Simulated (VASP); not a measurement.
Calculation: PBE GGA, VASP's PBE PAW potentials (set 64) (plane waves; VASP 6.6.1).

VASP ran on this input.

**POSCAR**
```
Si on Cu
1
    6.6515890000     0.0000000000     0.0000000000
   -3.3257950000     5.7604450000     0.0000000000
    0.0000000000     0.0000000000    30.5077790000
Cu Si
28 18
Direct
  0.9997902314   0.0000729449   0.2442998520
  0.1902443795   0.2383371417   0.3134545659
  0.2327323128   0.0437040702   0.3821127945
  0.9993253590   0.9984657140   0.4561088785
  0.1428938883   0.4291623377   0.2440912094
  0.3345073109   0.6674308252   0.3132102321
  0.3791690524   0.4768362563   0.3821541919
  0.1450686237   0.4316405888   0.4527463479
  0.2862784726   0.8577498117   0.2440362819
  0.4756608181   0.0961882265   0.3132855813
  0.5242665981   0.9096494072   0.3828059293
  0.2864393838   0.8607210442   0.4539650651
  0.4279417251   0.2860305216   0.2438799735
  0.6190407089   0.5236988702   0.3134532189
  0.6682059896   0.3316725169   0.3829779495
  0.4255573219   0.2839795559   0.4487521114
  0.5721960837   0.7142403414   0.2439066621
  0.7617846545   0.9523184447   0.3138213247
  0.8123164435   0.7607397112   0.3826200857
  0.5732013466   0.7150789801   0.4489496812
  0.7139513667   0.1424392040   0.2443421455
  0.9053347398   0.3806541843   0.3137235413
  0.9513153562   0.1891043138   0.3841809510
  0.7140810979   0.1409976183   0.4575043113
  0.8569644490   0.5704133487   0.2440822950
  0.0469204351   0.8083747398   0.3127860473
  0.0985904754   0.6213314099   0.3826174865
  0.8568438845   0.5688495490   0.4516813779
  0.6653491460   0.1676992455   0.5495444545
  0.3304134908   0.1614330953   0.5211836241
  0.6657645858   0.5004447912   0.6522779703
  0.6668414227   0.1668344376   0.6278266879
  0.3335028827   0.1667485074   0.7521324973
  0.6667304032   0.5000699141   0.7308733392
  0.9993072408   0.8303161781   0.5484132083
  0.6735626267   0.8426492886   0.5209436488
  0.0012259247   0.1670801550   0.6522724349
  0.9999115485   0.8328266957   0.6272629301
  0.6666890849   0.8334548124   0.7521874392
  0.9999804182   0.1666896039   0.7308461609
  0.3350166774   0.5017263912   0.5467118823
  0.9958418414   0.4959373579   0.5207112769
  0.3330196507   0.8326267696   0.6523102285
  0.3331871291   0.5004459692   0.6262670684
  0.9999305941   0.5000075837   0.7522809218
  0.3331028235   0.8331275251   0.7308551341
```

### INCAR
```
SYSTEM = Si on Cu
NSW = 120
IDIPOL = 3
GGA = PE   # PBE
EDIFF = 1E-5
LMAXMIX = 4   # l cut-off of mixed one-centre charges
LWAVE = T
NELMIN = 4
LCHARG = F
NELM = 100
SIGMA = 0.1
IBRION = 2   # conjugate gradients
ISIF = 2   # forces and stress, cell fixed
PREC = Normal
ISMEAR = 1   # Methfessel-Paxton
ALGO = Normal
LASPH = T
SYMPREC = 1E-4
EDIFFG = -0.03
LREAL = Auto
ENCUT = 350   # plane-wave cut-off (eV)
LDIPOL = T
DIPOL = 0.5 0.5 0.5
```

### KPOINTS
```
K-points
0
Gamma
 4 4 1
```

POTCAR, in this order: Cu Si (PBE.64 set). Program: vasp_std.

The run wrote:

### OSZICAR
```
...
DAV:   4    -0.193849322108E+03    0.73136E-02   -0.54258E-02  6384   0.100E+00    0.560E-02
DAV:   5    -0.193849440422E+03   -0.11831E-03   -0.11586E-03  6104   0.566E-01    0.639E-02
DAV:   6    -0.193849309899E+03    0.13052E-03   -0.70078E-04  7624   0.448E-01    0.273E-02
DAV:   7    -0.193849316145E+03   -0.62456E-05   -0.19496E-04  6432   0.167E-01    0.170E-02
DAV:   8    -0.193849313327E+03    0.28175E-05   -0.76436E-05  4736   0.124E-01
   2 F= -.19384931E+03 E0= -.19384428E+03  d E =-.436976E-02
       N       E                     dE             d eps       ncg     rms          rms(c)
DAV:   1    -0.193849285771E+03    0.30374E-04   -0.64307E-01  4628   0.175E+00    0.105E-01
DAV:   2    -0.193850721935E+03   -0.14362E-02   -0.14989E-02  6920   0.563E-01    0.833E-02
DAV:   3    -0.193855098928E+03   -0.43770E-02   -0.35143E-02  5768   0.127E+00    0.307E-01
DAV:   4    -0.193850843411E+03    0.42555E-02   -0.40652E-02  7080   0.699E-01    0.866E-02
DAV:   5    -0.193850710151E+03    0.13326E-03   -0.69446E-04  6504   0.474E-01    0.463E-02
DAV:   6    -0.193850696342E+03    0.13808E-04   -0.11415E-03  7688   0.309E-01    0.348E-02
DAV:   7    -0.193850660720E+03    0.35622E-04   -0.47191E-04  6384   0.189E-01    0.167E-02
DAV:   8    -0.193850667851E+03   -0.71305E-05   -0.76015E-05  4840   0.932E-02
   3 F= -.19385067E+03 E0= -.19384560E+03  d E =-.572428E-02
       N       E                     dE             d eps       ncg     rms          rms(c)
DAV:   1    -0.193851713714E+03   -0.10530E-02   -0.84321E-01  4604   0.199E+00    0.809E-02
DAV:   2    -0.193854179607E+03   -0.24659E-02   -0.23982E-02  7120   0.652E-01    0.191E-01
DAV:   3    -0.193854665123E+03   -0.48552E-03   -0.35523E-02  7496   0.531E-01    0.186E-01
DAV:   4    -0.193853306205E+03    0.13589E-02   -0.16974E-02  5432   0.932E-01    0.811E-02
DAV:   5    -0.193853175810E+03    0.13039E-03   -0.78406E-04  5928   0.448E-01    0.531E-02
DAV:   6    -0.193853152254E+03    0.23556E-04   -0.25464E-04  6872   0.251E-01    0.368E-02
DAV:   7    -0.193853164332E+03   -0.12078E-04   -0.63541E-04  6184   0.167E-01    0.282E-02
DAV:   8    -0.193853133254E+03    0.31077E-04   -0.29381E-04  4920   0.103E-01    0.966E-03
DAV:   9    -0.193853133612E+03   -0.35816E-06   -0.23534E-05  2840   0.586E-02
   4 F= -.19385313E+03 E0= -.19384799E+03  d E =-.246576E-02
       N       E                     dE             d eps       ncg     rms          rms(c)
DAV:   1    -0.193845346022E+03    0.77872E-02   -0.57487E+00  4596   0.521E+00    0.223E-01
DAV:   2    -0.193871435661E+03   -0.26090E-01   -0.24057E-01  7160   0.195E+00    0.693E-01
DAV:   3    -0.193866416141E+03    0.50195E-02   -0.37199E-01  7536   0.190E+00    0.486E-01
DAV:   4    -0.193856577051E+03    0.98391E-02   -0.11284E-01  5640   0.258E+00    0.220E-01
DAV:   5    -0.193855783717E+03    0.79333E-03   -0.50530E-03  6124   0.120E+00    0.151E-01
DAV:   6    -0.193855586490E+03    0.19723E-03   -0.22870E-03  5800   0.596E-01    0.986E-02
DAV:   7    -0.193855682715E+03   -0.96225E-04   -0.34984E-03  6144   0.319E-01    0.733E-02
DAV:   8    -0.193855496429E+03    0.18629E-03   -0.18016E-03  6768   0.269E-01    0.334E-02
DAV:   9    -0.193855490506E+03    0.59228E-05   -0.14183E-04  5504   0.174E-01    0.201E-02
DAV:  10    -0.193855492130E+03   -0.16232E-05   -0.66791E-05  4536   0.807E-02
   5 F= -.19385549E+03 E0= -.19385022E+03  d E =-.482428E-02
       N       E                     dE             d eps       ncg     rms          rms(c)
DAV:   1    -0.193855731538E+03   -0.24103E-03   -0.84097E-01  4612   0.198E+00    0.809E-02
DAV:   2    -0.193869357027E+03   -0.13625E-01   -0.11148E-01  7472   0.102E+00    0.544E-01
DAV:   3    -0.193857369415E+03    0.11988E-01   -0.12009E-01  7424   0.131E+00    0.111E-01
DAV:   4    -0.193857168028E+03    0.20139E-03   -0.49059E-03  7400   0.767E-01    0.669E-02
DAV:   5    -0.193857109752E+03    0.58276E-04   -0.80902E-04  7016   0.430E-01    0.488E-02
DAV:   6    -0.193857096440E+03    0.13313E-04   -0.25385E-04  5376   0.224E-01    0.359E-02
DAV:   7    -0.193857089311E+03    0.71282E-05   -0.22579E-04  5784   0.986E-02    0.156E-02
DAV:   8    -0.193857081324E+03    0.79875E-05   -0.34145E-05  3360   0.733E-02
   6 F= -.19385708E+03 E0= -.19385175E+03  d E =-.158919E-02
       N       E                     dE             d eps       ncg     rms          rms(c)
DAV:   1    -0.193854678720E+03    0.24106E-02   -0.19601E+00  4612   0.303E+00    0.124E-01
DAV:   2    -0.193890589460E+03   -0.35911E-01   -0.28041E-01  7592   0.176E+00    0.860E-01
DAV:   3    -0.193858293784E+03    0.32296E-01   -0.27989E-01  7528   0.208E+00    0.148E-01
DAV:   4    -0.193858111531E+03    0.18225E-03   -0.10537E-02  7432   0.104E+00    0.109E-01
DAV:   5    -0.193857961212E+03    0.15032E-03   -0.18978E-03  6792   0.666E-01    0.776E-02
DAV:   6    -0.193857925029E+03    0.36183E-04   -0.65072E-04  5432   0.351E-01    0.571E-02
DAV:   7    -0.193857925666E+03   -0.63724E-06   -0.91952E-04  6096   0.199E-01    0.341E-02
DAV:   8    -0.193857889171E+03    0.36495E-04   -0.29158E-04  6608   0.935E-02    0.147E-02
DAV:   9    -0.193857887572E+03    0.15993E-05   -0.45281E-05  4072   0.798E-02
   7 F= -.19385789E+03 E0= -.19385250E+03  d E =-.239544E-02
       N       E                     dE             d eps       ncg     rms          rms(c)
DAV:   1    -0.193858266809E+03   -0.37764E-03   -0.44555E-01  4584   0.145E+00    0.663E-02
DAV:   2    -0.193859434220E+03   -0.11674E-02   -0.11317E-02  7120   0.470E-01    0.122E-01
DAV:   3    -0.193860390355E+03   -0.95614E-03   -0.23761E-02  6944   0.594E-01    0.176E-01
DAV:   4    -0.193859061504E+03    0.13289E-02   -0.12202E-02  5520   0.483E-01    0.420E-02
DAV:   5    -0.193859043290E+03    0.18214E-04   -0.30999E-04  5728   0.178E-01    0.297E-02
DAV:   6    -0.193859062164E+03   -0.18874E-04   -0.18327E-04  5304   0.307E-01    0.324E-02
DAV:   7    -0.193859049265E+03    0.12900E-04   -0.25930E-04  4152   0.265E-01    0.212E-02
DAV:   8    -0.193859028732E+03    0.20532E-04   -0.23203E-04  3208   0.943E-02    0.847E-03
DAV:   9    -0.193859034100E+03   -0.53683E-05   -0.62292E-05  4328   0.403E-02
   8 F= -.19385903E+03 E0= -.19385370E+03  d E =-.114653E-02
       N       E                     dE             d eps       ncg     rms          rms(c)
DAV:   1    -0.193858610766E+03    0.41797E-03   -0.47800E-01  4584   0.150E+00    0.681E-02
DAV:   2    -0.193860014130E+03   -0.14034E-02   -0.13262E-02  7176   0.502E-01    0.143E-01
DAV:   3    -0.193860544177E+03   -0.53005E-03   -0.24797E-02  6952   0.618E-01    0.161E-01
DAV:   4    -0.193859460950E+03    0.10832E-02   -0.10467E-02  5456   0.464E-01    0.442E-02
DAV:   5    -0.193859438442E+03    0.22508E-04   -0.34474E-04  5996   0.176E-01    0.303E-02
DAV:   6    -0.193859462444E+03   -0.24003E-04   -0.19730E-04  5312   0.319E-01    0.343E-02
DAV:   7    -0.193859439998E+03    0.22447E-04   -0.24158E-04  4384   0.275E-01    0.195E-02
DAV:   8    -0.193859424961E+03    0.15036E-04   -0.23390E-04  3408   0.910E-02    0.983E-03
DAV:   9    -0.193859428826E+03   -0.38646E-05   -0.60161E-05  4104   0.464E-02
   9 F= -.19385943E+03 E0= -.19385412E+03  d E =-.154125E-02
       N       E                     dE             d eps       ncg     rms          rms(c)
DAV:   1    -0.193859600943E+03   -0.17598E-03   -0.25322E-01  4572   0.110E+00    0.607E-02
DAV:   2    -0.193871186143E+03   -0.11585E-01   -0.89029E-02  8568   0.109E+00    0.494E-01
DAV:   3    -0.193859950338E+03    0.11236E-01   -0.84964E-02  7960   0.111E+00    0.463E-02
DAV:   4    -0.193860047937E+03   -0.97599E-04   -0.13071E-03  6808   0.202E-01    0.324E-02
DAV:   5    -0.193860047588E+03    0.34912E-06   -0.19419E-04  5344   0.144E-01    0.247E-02
DAV:   6    -0.193860052327E+03   -0.47393E-05   -0.80774E-05  4888   0.188E-01
  10 F= -.19386005E+03 E0= -.19385483E+03  d E =-.623501E-03
```

OUTCAR:
```
------------------------ aborting loop because EDIFF is reached ----------------------------------------
  FORCE on cell =-STRESS in cart. coord.  units (eV):
  Direction    XX          YY          ZZ          XY          YZ          ZX
  --------------------------------------------------------------------------------------
  Total       10.4641209     10.2338834      0.7341826     -0.0987219     -0.0232466      0.0516930
  in kB       14.3423825     14.0268132      1.0062888     -0.1353107     -0.0318623      0.0708516
  external PRESSURE =       9.7918282 kB  Pullay stress =       0.0000000 kB
  volume of cell :     1168.94
      direct lattice vectors                 reciprocal lattice vectors
     6.651589000  0.000000000  0.000000000     0.150340016  0.086798863  0.000000000
    -3.325795000  5.760445000  0.000000000     0.000000000  0.173597699  0.000000000
     0.000000000  0.000000000 30.507779000     0.000000000  0.000000000  0.032778525
 POSITION                                       TOTAL-FORCE (eV/Angst)
 -----------------------------------------------------------------------------------
      3.32261      5.75967      7.44124         0.001125      0.002378      0.001241
      0.46932      1.37247      9.55314        -0.001414      0.001451      0.001966
      1.39832      0.25073     11.65178        -0.000642     -0.000600     -0.009762
      3.32608      5.74294     13.94124         0.000579      0.004568     -0.005736
     -0.47665      2.47285      7.43559         0.001839      0.001737     -0.004034
      0.00704      3.85092      9.53678        -0.002956      0.001777      0.001834
      0.94148      2.74767     11.64207        -0.001247     -0.001815      0.005091
     -0.47138      2.48764     13.81917        -0.001134      0.005472     -0.000026
     -0.94977      4.94223      7.42280         0.001319     -0.000224     -0.002124
      2.84034      0.55426      9.54825        -0.000319     -0.002339     -0.001031
      0.45837      5.24175     11.68163        -0.002126     -0.003320     -0.010125
     -0.95744      4.95764     13.84337        -0.005749     -0.000350     -0.009717
      1.89403      1.64633      7.42205         0.000619      0.003345     -0.004640
      2.37755      3.01708      9.53604         0.000456      0.000239      0.012413
      3.34025      1.90879     11.67270        -0.003879     -0.001384     -0.005651
      1.88412      1.63599     13.68448        -0.000449     -0.001003     -0.003713
      1.43054      4.11764      7.42462         0.002134     -0.002980     -0.007821
      1.89983      5.48869      9.57774         0.002911      0.000960     -0.002905
      2.87274      4.37830     11.66024        -0.000188     -0.002082     -0.001244
      1.43579      4.12564     13.69560        -0.001922      0.003776     -0.002336
      4.27604      0.82162      7.45427        -0.001829     -0.001358     -0.001816
      4.75981      2.19257      9.57232        -0.002031      0.002457     -0.004687
      5.69643      1.08391     11.74732         0.000462      0.001065     -0.006084
      4.27368      0.81981     14.03329         0.001914      0.003551      0.000956
      3.80564      3.28508      7.43089        -0.003845      0.001550     -0.006066
     -2.37493      4.65643      9.52969         0.003546     -0.001879     -0.003249
     -1.40566      3.57876     11.65964        -0.003034      0.002755     -0.001652
      3.81715      3.27121     13.77119         0.002467      0.002075     -0.003189
      3.86938      0.95942     16.79602        -0.002711     -0.000426     -0.006826
      1.67644      0.92617     15.89725         0.002589     -0.009202      0.007376
      2.75774      2.88749     19.90364        -0.007124      0.002548      0.003897
      3.87954      0.96082     19.17432         0.003260      0.003974      0.007304
      1.66405      0.95850     22.95748        -0.000076     -0.001366     -0.017088
      2.77101      2.88262     22.31156         0.005708      0.003169      0.011777
      3.88511      4.79035     16.73782         0.002130     -0.008798     -0.009460
      1.67676      4.85340     15.90200         0.006387      0.005859      0.011656
     -0.54089      0.97039     19.89740         0.002765     -0.000294      0.005771
     -2.77026      4.80040     19.13377         0.001240     -0.001382      0.007538
      1.66332      4.80537     22.96382        -0.006396     -0.007250     -0.011794
     -0.55390      0.96404     22.30198        -0.000883      0.009151      0.014071
      0.55753      2.88352     16.66154         0.004602     -0.003326     -0.001418
      4.95883      2.85366     15.88457        -0.002450     -0.007074      0.007576
     -0.55334      4.78802     19.90371         0.003095     -0.003494      0.003988
      0.55420      2.88458     19.08086        -0.001566      0.000750      0.014432
      4.98692      2.87842     22.97680         0.000041     -0.003759      0.013008
     -0.55472      4.79486     22.30836         0.002784      0.001101      0.012298
 -----------------------------------------------------------------------------------
    total drift:                               -0.009141     -0.029512     -0.023606
  FREE ENERGIE OF THE ION-ELECTRON SYSTEM (eV)
  ---------------------------------------------------
  free  energy   TOTEN  =      -193.8600523273 eV

  energy  without entropy=     -193.8443728284  energy(sigma->0) =     -193.85482583

 reached required accuracy - stopping structural energy minimisation
```
(Selected blocks of OUTCAR.)

### CONTCAR
```
Si on Cu
   1.00000000000000
     6.6515890000000004    0.0000000000000000    0.0000000000000000
    -3.3257949999999998    5.7604449999999998    0.0000000000000000
     0.0000000000000000    0.0000000000000000   30.5077789999999993
  Cu              Si
    28    18
Direct
     0.9994544417012220    0.9998662822290887    0.2439127205397022
     0.1896864336947773    0.2382583668576714    0.3131377008439859
     0.2319862618688926    0.0435253485381032    0.3819281292835295
     0.9985232480022687    0.9969612395017976    0.4569732240525133
     0.1429812280098698    0.4292819108656786    0.2437276451342232
     0.3353144368281440    0.6685105020117543    0.3126014549737369
     0.3800367145982519    0.4769894508854250    0.3816098188650197
     0.1450572563099542    0.4318487908350863    0.4529721321038356
     0.2861918571113903    0.8579597563719756    0.2433084447845403
     0.4751258216998808    0.0962190894771242    0.3129775790167273
     0.5238899873150499    0.9099564785853776    0.3829065001203715
     0.2863754238979133    0.8606349237210476    0.4537652929350859
     0.4276481473653792    0.2857990187304542    0.2432836953937994
     0.6193199890180604    0.5237579982004953    0.3125772207752244
     0.6678536751682201    0.3313616063149831    0.3826139062571851
     0.4252607837110126    0.2840038655578266    0.4485572146539243
     0.5724740053640341    0.7148136293038120    0.2433681327477069
     0.7620322027795454    0.9528232576936095    0.3139441312371015
     0.8119199347950128    0.7600631187508841    0.3822053960460519
     0.5739575250828105    0.7162014745081765    0.4489216461178995
     0.7141761970633269    0.1426311406041239    0.2443398608630770
     0.9059023333782695    0.3806252289279551    0.3137666076653510
     0.9504834223706463    0.1881634286688338    0.3850599776725298
     0.7136639910788262    0.1423172764931197    0.4599906645358323
     0.8572814683602610    0.5702818875655304    0.2435736644598444
     0.0471254199441850    0.8083456773305364    0.3123691829435224
     0.0993056198611946    0.6212651380513750    0.3821858506198546
     0.8578085171944801    0.5678750006675193    0.4513993991364199
     0.6649996258219132    0.1665530087260843    0.5505488824316511
     0.3324273167884540    0.1607816349516741    0.5210882895048031
     0.6652292589638623    0.5012612471779700    0.6524120441211689
     0.6666479992376564    0.1667958909181440    0.6285057845541050
     0.3333701312749628    0.1663935135160225    0.7525124091690144
     0.6668016578176661    0.5004163580727784    0.7313398954095949
     0.9998843766250705    0.8315943541893317    0.5486410600267498
     0.6733532093789458    0.8425392981968379    0.5212442355923447
     0.0029108161344745    0.1684574313473125    0.6522073191891455
     0.0001885978140042    0.8333376406149702    0.6271767947112712
     0.6671645440767048    0.8342016279659636    0.7527202402231395
     0.0004039269612540    0.1673559381648678    0.7310260353363371
     0.3341059625450972    0.5005732161668208    0.5461405752239616
     0.9932045272130099    0.4953882926416356    0.5206727872643478
     0.3324059650548461    0.8311888616282052    0.6524143819579986
     0.3336966067968287    0.5007573162414876    0.6254423745811063
     0.9995770476887456    0.4996875189232359    0.7531455530872104
     0.3327920864336349    0.8323759630072806    0.7312351439374496
```

The cell is a thin Si slab on a thin Cu slab, with vacuum above and below. Both are held on one fixed in-plane lattice, which leaves the copper compressed in the plane, so the energy and stress include this strain.
